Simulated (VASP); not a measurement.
Method: LDA (Ceperley-Alder, Perdew-Zunger), VASP's LDA PAW potentials (set 64) (plane waves; VASP).

VASP input:

File KPOINTS:
```
k-points along high-symmetry lines
15
Line-mode
Reciprocal
  0.000000   0.000000   0.000000 ! GAMMA
  0.500000   0.000000   0.500000 ! X

  0.500000   0.000000   0.500000 ! X
  0.625000   0.250000   0.625000 ! U

  0.375000   0.375000   0.750000 ! K
  0.000000   0.000000   0.000000 ! GAMMA

  0.000000   0.000000   0.000000 ! GAMMA
  0.500000   0.500000   0.500000 ! L

  0.500000   0.500000   0.500000 ! L
  0.500000   0.250000   0.750000 ! W

  0.500000   0.250000   0.750000 ! W
  0.500000   0.000000   0.500000 ! X
```

**INCAR**
```
ICHARG  =  11
EDIFF  =  1E-7   ! SCF stop (eV)
LMAXMIX  =  4
LWAVE  =  .FALSE.
ENCUT  =  520
LREAL  =  .FALSE.   ! projection in real space or not
ALGO  =  Normal
SYSTEM  =  Cu
LCHARG  =  .FALSE.
PREC  =  Accurate
LORBIT  =  11   ! lm-projected
ISMEAR  =  0
LASPH  =  .TRUE.
NELM  =  100
SIGMA  =  0.05   ! width (eV)
```

POSCAR:
```
Cu
1
    0.0000000000     1.7626931724     1.7626931724
    1.7626931724     0.0000000000     1.7626931724
    1.7626931724     1.7626931724     0.0000000000
Cu
1
Direct
  0.0000000000   0.0000000000   0.0000000000
```

POTCAR, in this order: Cu (LDA.64 set). Program: vasp_std. Read from the step before: CHGCAR.

The run wrote:

OSZICAR:
```
       N       E                     dE             d eps       ncg     rms          rms(c)
DAV:   1     0.355578637225E+02    0.35558E+02   -0.58431E+03  1684   0.219E+03
DAV:   2    -0.475741618831E+01   -0.40315E+02   -0.37813E+02  1621   0.200E+02
DAV:   3    -0.520561608082E+01   -0.44820E+00   -0.44736E+00  2038   0.296E+01
DAV:   4    -0.520845724159E+01   -0.28412E-02   -0.28409E-02  2101   0.204E+00
DAV:   5    -0.520849314277E+01   -0.35901E-04   -0.35900E-04  1923   0.175E-01
DAV:   6    -0.520849383341E+01   -0.69065E-06   -0.69053E-06  2085   0.245E-02
DAV:   7    -0.520849384659E+01   -0.13179E-07   -0.14263E-07  1788   0.286E-03
   1 F= -.52084938E+01 E0= -.52082484E+01  d E =-.490858E-03
```

### OUTCAR
```
 val. band max:        9.3131143001   @ k =   0.5000   0.4107   0.5893

 cond. band min:       9.3625710247   @ k =   0.4643   0.0000   0.4643



 k-point     1 :       0.0000    0.0000    0.0000
  band No.  band energies     occupation
      1      -1.6155      2.00000
      2       5.0046      2.00000
      3       5.0046      2.00000
      4       5.0046      2.00000
      5       5.9457      2.00000
      6       5.9457      2.00000
      7      31.5960      0.00000
      8      34.6668      0.00000
      9      34.6668      0.00000

 k-point     2 :       0.0357    0.0000    0.0357
  band No.  band energies     occupation
      1      -1.5500      2.00000
      2       4.9836      2.00000
      3       5.0212      2.00000
      4       5.0212      2.00000
      5       5.9266      2.00000
      6       5.9533      2.00000
      7      31.3888      0.00000
      8      33.9512      0.00000
      9      33.9553      0.00000

 k-point     3 :       0.0714    0.0000    0.0714
  band No.  band energies     occupation
      1      -1.3544      2.00000
      2       4.9220      2.00000
      3       5.0705      2.00000
      4       5.0705      2.00000
      5       5.8708      2.00000
      6       5.9758      2.00000
      7      30.8824      0.00000
      8      32.6506      0.00000
      9      32.6515      0.00000

 k-point     4 :       0.1071    0.0000    0.1071
  band No.  band energies     occupation
      1      -1.0325      2.00000
      2       4.8233      2.00000
      3       5.1519      2.00000
      4       5.1519      2.00000
      5       5.7835      2.00000
      6       6.0121      2.00000
      7      30.2607      0.00000
      8      31.2677      0.00000
      9      31.2680      0.00000

 k-point     5 :       0.1429    0.0000    0.1429
  band No.  band energies     occupation
      1      -0.5910      2.00000
      2       4.6934      2.00000
      3       5.2636      2.00000
      4       5.2636      2.00000
...
```

The density is held fixed in this step, so its total energy and stress have no physical meaning. Cu is a metal: the space between the printed "val. band max" and "cond. band min" is no gap, but comes from filling the levels at the path's few k-points alone. The Fermi level has to be taken from the run on a full mesh.

The compound is Cu in the fcc structure. It was relaxed first, which changed the volume by -7 %.
